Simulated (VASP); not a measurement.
# GdCd (Pm-3m) in VASP: further runs

The runs below take GdCd through single point, with PBEsol, PBEsol+D3(BJ).

All numbers are computed with VASP 6.6.1; they aren't measurements. Logs are shortened: lines on timing, memory, paths and dates and some standing lists are left out, and cuts for length are marked.

## (1) The cell of the first run

Symmetry: Pm-3m, No. 221, cubic system. Conventional cell: a = 3.690 Å, b = 3.690 Å, c = 3.690 Å, α = 90.00°, β = 90.00°, γ = 90.00°. Gd (site symmetry m-3m) has 8 Cd at 3.20 Å and 6 Gd at 3.69 Å within 4.2 Å. Within 4.2 Å of Cd (site symmetry m-3m) lie 8 Gd at 3.20 Å and 6 Cd at 3.69 Å.

## (2) Single point, PBEsol, collinear spin, ferromagnetic start (25.13 Å³/atom)

INCAR

```
PREC     = Accurate       # precision mode
ENCUT    = 520            # plane-wave cutoff, eV
EDIFF    = 1E-6           # SCF threshold, eV
ISMEAR   = 0              # smearing method
SIGMA    = 0.05           # smearing width, eV
LREAL    = False          # projectors in reciprocal space
LASPH    = True           # aspherical terms in the spheres
NELM     = 150            # most SCF steps
ALGO     = Normal         # electronic algorithm
ISIF     = 2              # what is computed and relaxed
LWAVE    = False          # write WAVECAR
LCHARG   = False          # write CHGCAR
ISPIN    = 2              # spin polarisation
MAGMOM   = 7.85 0         # initial moments
LORBIT   = 11             # projections on sites
LMAXMIX  = 6              # l up to which the mixer works
GGA      = PS             # functional
NBANDS   = 26             # bands
```

KPOINTS

```
Automatic mesh
0
Gamma
  8 8 8
```

POSCAR

```
GdCd
1.0
    3.6903235363      0.0000000000      0.0000000000
    0.0000000000      3.6903235363      0.0000000000
    0.0000000000      0.0000000000      3.6903235363
Gd Cd
1 1
Direct
    0.0000000000      0.0000000000      0.0000000000
    0.5000000000      0.5000000000      0.5000000000
```

Potentials or basis: VASP PAW PBE potentials, release 64 (Gd, Cd).

Launch:

```console
cat potpaw_PBE.64/Gd/POTCAR potpaw_PBE.64/Cd/POTCAR > POTCAR
mpirun -np 1 vasp_std > vasp.out
```

OUTCAR:

```text
PREC = Accurate
   ENCUT = 520
   EDIFF = 1E-6
   ISMEAR = 0
   LREAL = False
   LASPH = True
   NELM = 150
   ISIF = 2
   ISPIN = 2
   LORBIT = 11
   GGA = PS

 ion  position               nearest neighbor table
   1  0.000  0.000  0.000-   2 3.20   2 3.20   2 3.20   2 3.20   2 3.20   2 3.20   2 3.20   2 3.20

   2  0.500  0.500  0.500-   1 3.20   1 3.20   1 3.20   1 3.20   1 3.20   1 3.20   1 3.20   1 3.20

  LATTYP: Found a simple cubic cell.
 ALAT       =     3.6903235363

  Lattice vectors:

 A1 = (   3.6903235363,   0.0000000000,   0.0000000000)
 A2 = (   0.0000000000,   3.6903235363,   0.0000000000)
 A3 = (   0.0000000000,   0.0000000000,   3.6903235363)

Analysis of symmetry for initial positions (statically):
=====================================================================
 Subroutine PRICEL returns:
 Original cell was already a primitive cell.

 Routine SETGRP: Setting up the symmetry group for a
 simple cubic supercell.

 Subroutine GETGRP returns: Found 48 space group operations
 (whereof 48 operations were pure point group operations)
 out of a pool of 48 trial point group operations.

The static configuration has the point symmetry O_h .

Analysis of symmetry for dynamics (positions and initial velocities):
=====================================================================
 Subroutine PRICEL returns:
 Original cell was already a primitive cell.

 Routine SETGRP: Setting up the symmetry group for a
 simple cubic supercell.

 Subroutine GETGRP returns: Found 48 space group operations
 (whereof 48 operations were pure point group operations)
 out of a pool of 48 trial point group operations.

The dynamic configuration has the point symmetry O_h .

Analysis of structural, dynamic, and magnetic symmetry:
=====================================================================
 Subroutine PRICEL returns:
 Original cell was already a primitive cell.

 Routine SETGRP: Setting up the symmetry group for a
 simple cubic supercell.

 Subroutine GETGRP returns: Found 48 space group operations
 (whereof 48 operations were pure point group operations)
 out of a pool of 48 trial point group operations.

The overall configuration has the point symmetry O_h .

 Subroutine INISYM returns: Found 48 space group operations
 (whereof 48 operations are pure point group operations),
 and found     1 'primitive' translations

----------------------------------------------------------------------------------------

                                     Primitive cell
[... 115 lines left out ...]
   LORBIT       =     11    0 simple, 1 ext, 2 COOP (PROOUT), +10 PAW based schemes
   GGA     = PS    functional components
   LHFCALC =     F    Hartree Fock is set to
   AEXX    =    0.0000 exact exchange contribution
   IVDW    =     0    specifies the selected vdW correction
   LEPSILON=     F    determine dielectric tensor
   LRPA    =     F    only Hartree local field effects (RPA)
 spin polarized calculation
 Gauss-broadening in eV      SIGMA  =   0.05
  energy-cutoff  :      520.00
  volume of cell :       50.26
 maximum number of plane-waves:      1376
 NGX is ok and might be reduce to    28
   NGX = 13   NGY = 13   NGZ = 13

 number of electron      30.0000014 magnetization       7.4536604

 Free energy of the ion-electron system (eV)
  ---------------------------------------------------
  ext. energy  EPLUGINS =         0.00000000
  ---------------------------------------------------
  free energy    TOTEN  =       -13.94665470 eV

  energy without entropy =      -13.94400207  energy(sigma->0) =      -13.94532838

 E-fermi :   3.0964     XC(G=0): -10.9614

 val. band max:        3.0956045485   @ k =   0.3750   0.1250   0.0000
 cond. band min:       3.1046468097   @ k =   0.5000   0.5000   0.3750
 fundamental gap:      0.0090422612
 Fermi energy:         3.0964224880

 spin component 1

 k-point     1 :       0.0000    0.0000    0.0000
  band No.  band energies     occupation
      1     -42.0574      1.00000
      2     -19.3333      1.00000
      3     -19.3333      1.00000
      4     -19.3333      1.00000
      5      -5.6502      1.00000
      6      -5.6502      1.00000
[... 685 lines left out ...]
     25      10.0938      0.00000
     26      12.1938      0.00000

 [... further k-points ...]

 spin component 2

 k-point     1 :       0.0000    0.0000    0.0000
  band No.  band energies     occupation
      1     -38.8796      1.00000
      2     -17.0007      1.00000
      3     -17.0007      1.00000
      4     -17.0007      1.00000
      5      -5.6186      1.00000
      6      -5.6186      1.00000
[... 685 lines left out ...]
     25      11.1885      0.00000
     26      12.9540      0.00000

 [... further k-points ...]

------------------------ aborting loop because EDIFF is reached ----------------------------------------

  FORCE on cell =-STRESS in cart. coord.  units (eV):
  Direction    XX          YY          ZZ          XY          YZ          ZX
  --------------------------------------------------------------------------------------
  -------------------------------------------------------------------------------------
  Total        0.3763064      0.3763064      0.3763064      0.0000000      0.0000000      0.0000000
  in kB       11.9966191     11.9966191     11.9966191      0.0000000      0.0000000      0.0000000
  external PRESSURE =      11.9966191 kB  Pullay stress =       0.0000000 kB

 VOLUME and BASIS-vectors are now :
 -----------------------------------------------------------------------------
  energy-cutoff  :      520.00
  volume of cell :       50.26
      direct lattice vectors                 reciprocal lattice vectors
     3.690323536  0.000000000  0.000000000     0.270978951  0.000000000  0.000000000
     0.000000000  3.690323536  0.000000000     0.000000000  0.270978951  0.000000000
     0.000000000  0.000000000  3.690323536     0.000000000  0.000000000  0.270978951

 POSITION                                       TOTAL-FORCE (eV/Angst)
 -----------------------------------------------------------------------------------
      0.00000      0.00000      0.00000         0.000000      0.000000      0.000000
      1.84516      1.84516      1.84516         0.000000      0.000000      0.000000
 -----------------------------------------------------------------------------------
    total drift:                               -0.000000      0.000000      0.000000

  FREE ENERGIE OF THE ION-ELECTRON SYSTEM (eV)
  ---------------------------------------------------
  free  energy   TOTEN  =       -13.9466546966 eV

  energy  without entropy=      -13.9440020723  energy(sigma->0) =      -13.94532838

 total charge

# of ion       s       p       d       f       tot
--------------------------------------------------
    1        2.047   5.576   0.555   7.007  15.185
    2        0.614   0.368   9.431   0.000  10.413
--------------------------------------------------
tot          2.661   5.944   9.986   7.007  25.599

 magnetization (x)

# of ion       s       p       d       f       tot
--------------------------------------------------
    1        0.001  -0.058   0.191   6.788   6.922
    2       -0.022   0.020   0.012   0.000   0.011
--------------------------------------------------
tot         -0.021  -0.038   0.203   6.788   6.933
```

OSZICAR:

```text
N       E                     dE             d eps       ncg     rms          rms(c)
DAV:   1     0.194326900859E+03    0.19433E+03   -0.11745E+04  5116   0.589E+03
[... 18 lines left out ...]
DAV:  20    -0.139476470382E+02    0.10228E-02   -0.60450E-04  4506   0.657E-01    0.135E+00
DAV:  21    -0.139474068044E+02    0.24023E-03   -0.21997E-04  6604   0.283E-01    0.139E+00
DAV:  22    -0.139468770274E+02    0.52978E-03   -0.53781E-04  4522   0.622E-01    0.740E-01
DAV:  23    -0.139466522366E+02    0.22479E-03   -0.67378E-04  5548   0.644E-01    0.367E-01
DAV:  24    -0.139466540888E+02   -0.18521E-05   -0.15284E-04  6246   0.183E-01    0.379E-01
DAV:  25    -0.139466545910E+02   -0.50223E-06   -0.19352E-05  5918   0.518E-02    0.190E-01
DAV:  26    -0.139466546966E+02   -0.10557E-06   -0.30578E-06  3974   0.555E-02
   1 F= -.13946655E+02 E0= -.13945328E+02  d E =-.265262E-02  mag=     7.4532
```

Wall time 2.2 min (1 thread of Intel Xeon Platinum 8488C (Sapphire Rapids), shared host); peak memory 0.23 GiB.

Results:

| Quantity | Value |
| --- | --- |
| Free energy | -13.9467 eV |
| Pressure | 1.2 GPa |
| Net moment | 7.45 μB per cell |
| Site moments | Gd +6.92; Cd +0.01 μB |
| Valence electrons inside the program's atomic spheres | Gd 15.19; Cd 10.41 |

Caveat: the PAW data sets were made with another functional, which shifts forces and pressure a little; spin-orbit coupling is left out, which moves the levels of the heavy elements; semilocal functionals describe open f shells poorly, which spoils levels, moments and volumes. The state reached can hang on the start; a lower one may exist.

(Part 1 of 2 ends here.)
